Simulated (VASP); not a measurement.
Method: HSE06 screened hybrid, VASP's PBE PAW potentials (set 64) (plane waves; VASP 6.6.1).

A VASP calculation is set up with these files.

**POSCAR**
```
PtSe2
1
    3.6347860000     0.0000000000     0.0000000000
   -1.8173930000     3.1478170000     0.0000000000
    0.0000000000     0.0000000000     5.6908640000
Pt Se
1 2
Direct
  0.0000000000   0.0000000000   0.0000000000
  0.6666670000   0.3333330000   0.7746100000
  0.3333330000   0.6666670000   0.2253900000
```

### INCAR
```
LREAL=F   ! projection in real space or not
GGA=PE   ! PBE
HFSCREEN=0.2
SIGMA=0.01   ! width (eV)
LWAVE=F
EDIFF=1E-6   ! SCF stop (eV)
ENCUT=210   ! plane-wave cut-off (eV)
PREC=Accurate
LMAXMIX=6   ! l cut-off of mixed one-centre charges
LHFCALC=T
ALGO=Normal
LASPH=T   ! aspherical one-centre terms
NELM=100
SYSTEM=PtSe2
ISMEAR=0
ISIF=2   ! forces and stress, cell fixed
AEXX=0.25
LCHARG=F
PRECFOCK=Fast
ISYM=3
```

File KPOINTS:
```
Regular mesh
0
gamma
  6 6 3
```

POTCAR, in this order: Pt Se (PBE.64 set). Program: vasp_std.

At this cut-off the stress carries a Pulay error, which pulls relaxed volumes low.

Question: What does the run give for the energy per atom (σ→0), pressure, largest force?

Answer: 
```yaml
energy per atom (σ→0): -5.738 eV/atom
pressure: 2.38 GPa
largest_force: 0.604 eV/Å
```

File OSZICAR:
```
...
DAV:  13    -0.172142722250E+02    0.75353E-04   -0.66889E-05   608   0.578E-02    0.170E-01
DAV:  14    -0.172142545664E+02    0.17659E-04   -0.14524E-05   643   0.298E-02    0.984E-02
DAV:  15    -0.172142522897E+02    0.22767E-05   -0.53441E-06   594   0.177E-02    0.572E-02
DAV:  16    -0.172142533438E+02   -0.10541E-05   -0.20108E-06   473   0.101E-02    0.333E-02
DAV:  17    -0.172142547221E+02   -0.13782E-05   -0.92724E-07   402   0.696E-03    0.193E-02
DAV:  18    -0.172142557636E+02   -0.10415E-05   -0.33064E-07   402   0.422E-03    0.113E-02
DAV:  19    -0.172142564052E+02   -0.64166E-06   -0.13872E-07   297   0.278E-03
   1 F= -.17214256E+02 E0= -.17214256E+02  d E =-.106307E-51
```

The structure is a computed database's PtSe2 entry with its cell rescaled, so the pressure and forces aren't those of the equilibrium crystal; how it stands against other phases isn't given here. The cell was not relaxed at this level. The run is one of a series of settings (AEXX = 0.25, ENCUT = 210, HFSCREEN = 0.2, ISYM = 3, LHFCALC = .TRUE., PRECFOCK = Fast, KPOINTS 6×6×3 Γ-centred mesh against the base run), some of them coarse on purpose.
